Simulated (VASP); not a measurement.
Level of theory: r2SCAN+rVV10, VASP's PBE PAW potentials (set 64) (plane waves; VASP).

VASP ran on this input.

**INCAR**
```
SYSTEM  =  C bilayer
PREC  =  Accurate; ENCUT  =  520; LREAL  =  .FALSE.
LASPH  =  .TRUE.
EDIFF  =  1E-6; NELM  =  100; ALGO  =  Normal
LMIXTAU  =  .TRUE.
ISMEAR  =  0; SIGMA  =  0.05
METAGGA  =  R2SCAN; LUSE_VDW  =  .TRUE.; BPARAM  =  11.95
CPARAM  =  0.0093
IBRION  =  2; NSW  =  30; ISIF  =  2
EDIFFG  =  -0.02
LWAVE  =  .FALSE.; LCHARG  =  .FALSE.
```

KPOINTS:
```
kpoints
0
G
 18 18 1
```

File POSCAR:
```
C bilayer
1.0
  2.4083514117   0.0000000000   0.0000000000
 -1.2041757060   2.0856930253   0.0000000000
  0.0000000000   0.0000000000  19.3943767016
C
4
Cart
 -1.2041757060   2.0856930253   8.0162906135
  1.2041769100   0.6952303132   8.0165363635
  0.0000000000   0.0000000000  11.3780860881
 -0.0000012043   1.3904627121  11.3778403381
```

POTCAR, in this order: C (PBE.64 set). Program: vasp_std.

The run wrote:

**OUTCAR**
```
 ion  position               nearest neighbor table
   1  0.000  0.000  0.413-   2 1.39   2 1.39   2 1.39
   2  0.667  0.333  0.413-   1 1.39   1 1.39   1 1.39
   3  0.000  0.000  0.587-   4 1.39   4 1.39   4 1.39
   4  0.333  0.667  0.587-   3 1.39   3 1.39   3 1.39
  LATTYP: Found a hexagonal cell.
 ALAT       =     2.4083514117
 C/A-ratio  =     8.0529679379
 Subroutine PRICEL returns:
 Original cell was already a primitive cell.
 Subroutine GETGRP returns: Found 12 space group operations
The static configuration has the point symmetry D_3d.
The dynamic configuration has the point symmetry D_3d.
 Subroutine INISYM returns: Found 12 space group operations
 Subroutine IBZKPT returns following result:
 Found     37 irreducible k-points:

 Following reciprocal coordinates:
            Coordinates               Weight
  0.000000  0.000000  0.000000      1.000000
  0.055556 -0.000000  0.000000      6.000000
  0.111111 -0.000000  0.000000      6.000000
  0.166667  0.000000  0.000000      6.000000
  0.222222  0.000000  0.000000      6.000000
  0.277778  0.000000  0.000000      6.000000
...
```

**OSZICAR**
```
       N       E                     dE             d eps       ncg     rms          rms(c)
DAV:   1     0.108165283418E+03    0.10817E+03   -0.69176E+03   912   0.107E+03
DAV:   2    -0.327144397565E+02   -0.14088E+03   -0.12710E+03  1436   0.229E+02
DAV:   3    -0.451978603616E+02   -0.12483E+02   -0.12123E+02  1092   0.774E+01
DAV:   4    -0.454476896561E+02   -0.24983E+00   -0.24918E+00  1124   0.135E+01
DAV:   5    -0.454552394376E+02   -0.75498E-02   -0.75398E-02  1136   0.225E+00    0.895E+00
DAV:   6    -0.422095192824E+02    0.32457E+01   -0.23112E+00  1084   0.113E+01    0.638E+00
DAV:   7    -0.392109049654E+02    0.29986E+01   -0.89361E-01  1120   0.755E+00    0.146E+00
DAV:   8    -0.416105943685E+02   -0.23997E+01   -0.81545E-01   996   0.757E+00    0.184E+00
DAV:   9    -0.403732648488E+02    0.12373E+01   -0.16338E-01  1088   0.417E+00    0.567E-01
DAV:  10    -0.400254673630E+02    0.34780E+00   -0.30254E-02  1012   0.246E+00    0.308E-01
DAV:  11    -0.400611813406E+02   -0.35714E-01   -0.16674E-02  1076   0.180E+00    0.130E-01
DAV:  12    -0.391189449513E+02    0.94224E+00   -0.19434E-01  1028   0.386E+00    0.221E-01
DAV:  13    -0.391184901439E+02    0.45481E-03   -0.24886E-03   984   0.478E-01    0.239E-01
DAV:  14    -0.391352132105E+02   -0.16723E-01   -0.24180E-03   972   0.627E-01    0.286E-01
DAV:  15    -0.391456514362E+02   -0.10438E-01   -0.16789E-03   924   0.523E-01    0.292E-01
DAV:  16    -0.391769649376E+02   -0.31314E-01   -0.24731E-02   984   0.176E+00    0.284E-01
DAV:  17    -0.391802808578E+02   -0.33159E-02   -0.57640E-03   944   0.938E-01    0.349E-01
DAV:  18    -0.391698048674E+02    0.10476E-01   -0.34720E-03   908   0.664E-01    0.346E-01
DAV:  19    -0.391659669144E+02    0.38380E-02   -0.36407E-04  1080   0.209E-01    0.337E-01
DAV:  20    -0.391542867259E+02    0.11680E-01   -0.64595E-04   976   0.272E-01    0.319E-01
DAV:  21    -0.391550591861E+02   -0.77246E-03   -0.26647E-03  1016   0.459E-01    0.152E-01
DAV:  22    -0.391544092294E+02    0.64996E-03   -0.98907E-05  1248   0.899E-02    0.120E-01
DAV:  23    -0.391557238911E+02   -0.13147E-02   -0.88522E-06  1056   0.309E-02    0.118E-01
DAV:  24    -0.391650942022E+02   -0.93703E-02   -0.13265E-03  1024   0.306E-01    0.362E-02
DAV:  25    -0.391717122112E+02   -0.66180E-02   -0.10894E-03  1016   0.270E-01    0.706E-02
DAV:  26    -0.391741753681E+02   -0.24632E-02   -0.12825E-04   996   0.112E-01    0.744E-02
DAV:  27    -0.391761137276E+02   -0.19384E-02   -0.28228E-04  1012   0.185E-01    0.545E-02
DAV:  28    -0.391767595830E+02   -0.64586E-03   -0.18654E-04   960   0.163E-01    0.463E-02
DAV:  29    -0.391761983586E+02    0.56122E-03   -0.13368E-04   896   0.162E-01    0.396E-02
DAV:  30    -0.391734348158E+02    0.27635E-02   -0.85378E-04   896   0.407E-01    0.319E-02
DAV:  31    -0.391737085454E+02   -0.27373E-03   -0.12767E-05  1084   0.372E-02    0.264E-02
DAV:  32    -0.391738032209E+02   -0.94675E-04   -0.23625E-05   936   0.797E-02    0.248E-02
DAV:  33    -0.391748586607E+02   -0.10554E-02   -0.89479E-05   904   0.120E-01    0.138E-02
DAV:  34    -0.391751645749E+02   -0.30591E-03   -0.20819E-04   888   0.226E-01    0.625E-03
DAV:  35    -0.391753064784E+02   -0.14190E-03   -0.28160E-05   944   0.702E-02    0.586E-03
DAV:  36    -0.391753706476E+02   -0.64169E-04   -0.27510E-06   996   0.252E-02    0.554E-03
DAV:  37    -0.391757744353E+02   -0.40379E-03   -0.27616E-05   888   0.782E-02    0.486E-03
DAV:  38    -0.391764626217E+02   -0.68819E-03   -0.12204E-04   888   0.158E-01    0.398E-03
DAV:  39    -0.391765768579E+02   -0.11424E-03   -0.10983E-05   988   0.487E-02    0.359E-03
DAV:  40    -0.391766342438E+02   -0.57386E-04   -0.48930E-06   920   0.336E-02    0.303E-03
DAV:  41    -0.391767841050E+02   -0.14986E-03   -0.13461E-05   924   0.437E-02    0.146E-03
DAV:  42    -0.391767845091E+02   -0.40410E-06   -0.59697E-07   712   0.963E-03
   1 F= -.39176785E+02 E0= -.39176610E+02  d E =-.391768E+02
```

OUTCAR:
```
------------------------ aborting loop because EDIFF is reached ----------------------------------------
  FORCE on cell =-STRESS in cart. coord.  units (eV):
  Direction    XX          YY          ZZ          XY          YZ          ZX
  --------------------------------------------------------------------------------------
  Total        5.9401149      5.9401121     -0.0440313     -0.0000000      0.0000000      0.0000000
  in kB       97.6920793     97.6920344     -0.7241455     -0.0000000      0.0000000      0.0000000
  external PRESSURE =      64.8866561 kB  Pullay stress =       0.0000000 kB
  volume of cell :       97.42
      direct lattice vectors                 reciprocal lattice vectors
     2.408351412  0.000000000  0.000000000     0.415221797  0.239728471  0.000000000
    -1.204175706  2.085693025  0.000000000     0.000000000  0.479456942  0.000000000
     0.000000000  0.000000000 19.394376702     0.000000000  0.000000000  0.051561337
 POSITION                                       TOTAL-FORCE (eV/Angst)
 -----------------------------------------------------------------------------------
      0.00000      0.00000      8.01629         0.000000     -0.000000      0.010001
      1.20418      0.69523      8.01654        -0.000000      0.000000     -0.006921
      0.00000      0.00000     11.37809        -0.000000      0.000000     -0.010001
     -0.00000      1.39046     11.37784         0.000000     -0.000000      0.006921
 -----------------------------------------------------------------------------------
    total drift:                                0.000000      0.000000      0.000000
  FREE ENERGIE OF THE ION-ELECTRON SYSTEM (eV)
  ---------------------------------------------------
  free  energy   TOTEN  =       -39.1767845091 eV

  energy  without entropy=      -39.1764362439  energy(sigma->0) =      -39.17661038

 reached required accuracy - stopping structural energy minimisation
```
(Selected blocks of OUTCAR.)

OUTCAR:
```
 val. band max:       -0.9468607989   @ k =   0.3333   0.3333   0.0000

 cond. band min:      -0.9468585649   @ k =   0.3333   0.3333   0.0000


 Fermi energy:        -0.9468596816

 k-point     1 :       0.0000    0.0000    0.0000
  band No.  band energies     occupation
      1     -22.3628      2.00000
      2     -22.2196      2.00000
      3      -9.9800      2.00000
      4      -9.0020      2.00000
      5      -4.1331      2.00000
      6      -4.1330      2.00000
      7      -4.1246      2.00000
      8      -4.1246      2.00000
      9       2.5477      0.00000
     10       3.0096      0.00000
     11       3.6280      0.00000
     12       4.9893      0.00000

 k-point     2 :       0.0556   -0.0000    0.0000
  band No.  band energies     occupation
      1     -22.2822      2.00000
      2     -22.1396      2.00000
      3      -9.8818      2.00000
      4      -8.9062      2.00000
      5      -4.4645      2.00000
      6      -4.4525      2.00000
      7      -4.3136      2.00000
      8      -4.3026      2.00000
      9       2.6518      0.00000
     10       3.1148      0.00000
     11       3.7334      0.00000
     12       5.0942      0.00000

 k-point     3 :       0.1111   -0.0000    0.0000
  band No.  band energies     occupation
      1     -22.0407      2.00000
      2     -21.8999      2.00000
      3      -9.5880      2.00000
      4      -8.6200      2.00000
      5      -5.3737      2.00000
      6      -5.3536      2.00000
      7      -4.7900      2.00000
      8      -4.7748      2.00000
      9       2.9641      0.00000
     10       3.4301      0.00000
     11       4.0499      0.00000
     12       5.4087      0.00000

 k-point     4 :       0.1667    0.0000    0.0000
  band No.  band energies     occupation
      1     -21.6395      2.00000
      2     -21.5018      2.00000
      3      -9.1017      2.00000
      4      -8.1469      2.00000
      5      -6.6775      2.00000
      6      -6.6472      2.00000
...
```

The cell holds a wide vacuum, so values per volume refer to the whole cell.

The cell is an AB-stacked graphene bilayer with vacuum, built from a generated structure. Its in-plane lattice is compressed by 2% and held fixed while the ions relax, hence the large in-plane stress.
